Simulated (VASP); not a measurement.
Calculation: PBE GGA, VASP's PBE PAW potentials (set 64) (plane waves; VASP).

VASP ran on this input.

**POSCAR**
```
SrCl2
1
    0.0000000000     3.4336860000     3.4647990000
    3.4963120000     0.0000000000     3.4647990000
    3.4963120000     3.4336860000     0.0000000000
Sr Cl
1 2
Direct
  0.0000000000   0.0000000000   0.0000000000
  0.2500000000   0.2500000000   0.2500000000
  0.7386510000   0.7613490000   0.7613490000
```

### KPOINTS
```
Regular mesh
0
G
 5 5 5
0 0 0
```

### INCAR
```
SYSTEM  =  SrCl2
PREC  =  Accurate; ENCUT  =  400; LREAL  =  F
LASPH  =  T
EDIFF  =  1E-6; NELM  =  100; ALGO  =  Normal
LMAXMIX  =  4
ISMEAR  =  0; SIGMA  =  0.05
GGA  =  PE
ISIF  =  2
LWAVE  =  F; LCHARG  =  F
```

POTCAR, in this order: Sr_sv Cl (PBE.64 set). Program: vasp_std.

Output

OSZICAR:
```
       N       E                     dE             d eps       ncg     rms          rms(c)
DAV:   1     0.133940966800E+03    0.13394E+03   -0.10222E+04  1248   0.110E+03
DAV:   2    -0.555399804794E+01   -0.13949E+03   -0.13674E+03  1632   0.231E+02
DAV:   3    -0.128194547672E+02   -0.72655E+01   -0.72600E+01  1760   0.581E+01
DAV:   4    -0.130240824548E+02   -0.20463E+00   -0.20460E+00  2152   0.789E+00
DAV:   5    -0.130261191004E+02   -0.20366E-02   -0.20365E-02  1776   0.659E-01    0.138E+01
DAV:   6    -0.127357142567E+02    0.29040E+00   -0.75411E-01  1664   0.503E+00    0.893E+00
DAV:   7    -0.127460976532E+02   -0.10383E-01   -0.45823E-01  1976   0.422E+00    0.198E+00
DAV:   8    -0.127492328068E+02   -0.31352E-02   -0.65876E-02  1520   0.150E+00    0.337E-01
DAV:   9    -0.127506464917E+02   -0.14137E-02   -0.24277E-03  1848   0.315E-01    0.125E-01
DAV:  10    -0.127519814354E+02   -0.13349E-02   -0.11351E-03  1496   0.220E-01    0.330E-02
DAV:  11    -0.127520643234E+02   -0.82888E-04   -0.99386E-05  1872   0.575E-02    0.383E-02
DAV:  12    -0.127520758677E+02   -0.11544E-04   -0.16779E-05  1536   0.232E-02    0.103E-02
DAV:  13    -0.127520786856E+02   -0.28179E-05   -0.56331E-06  1704   0.134E-02    0.370E-03
DAV:  14    -0.127520786390E+02    0.46603E-07   -0.23795E-07  1200   0.360E-03
   1 F= -.12752079E+02 E0= -.12752079E+02  d E =-.187993E-15
```

**OUTCAR**
```
------------------------ aborting loop because EDIFF is reached ----------------------------------------
  FORCE on cell =-STRESS in cart. coord.  units (eV):
  Direction    XX          YY          ZZ          XY          YZ          ZX
  --------------------------------------------------------------------------------------
  Total        0.7692399      1.2424040      0.9919775      0.0000000      0.2262046      0.0000000
  in kB       14.8147250     23.9273519     19.1044080      0.0000000      4.3564539      0.0000000
  external PRESSURE =      19.2821616 kB  Pullay stress =       0.0000000 kB
  volume of cell :       83.19
      direct lattice vectors                 reciprocal lattice vectors
     0.000000000  3.433686000  3.464799000    -0.143007832  0.145616111  0.144308515
     3.496312000  0.000000000  3.464799000     0.143007832 -0.145616111  0.144308515
     3.496312000  3.433686000  0.000000000     0.143007832  0.145616111 -0.144308515
 POSITION                                       TOTAL-FORCE (eV/Angst)
 -----------------------------------------------------------------------------------
      0.00000      0.00000      0.00000         0.120801     -0.000000      0.000000
      1.74816      1.71684      1.73240         0.109400      0.000000     -0.000000
      5.32383      5.15053      5.19720        -0.230201     -0.000000     -0.000000
 -----------------------------------------------------------------------------------
    total drift:                               -0.000003     -0.000001     -0.000001
  FREE ENERGIE OF THE ION-ELECTRON SYSTEM (eV)
  ---------------------------------------------------
  free  energy   TOTEN  =       -12.7520786390 eV

  energy  without entropy=      -12.7520786390  energy(sigma->0) =      -12.75207864
```
(Selected blocks of OUTCAR.)

The compound is SrCl2 in the fluorite structure. The cell was not relaxed at this level, atoms are displaced from their ideal sites.
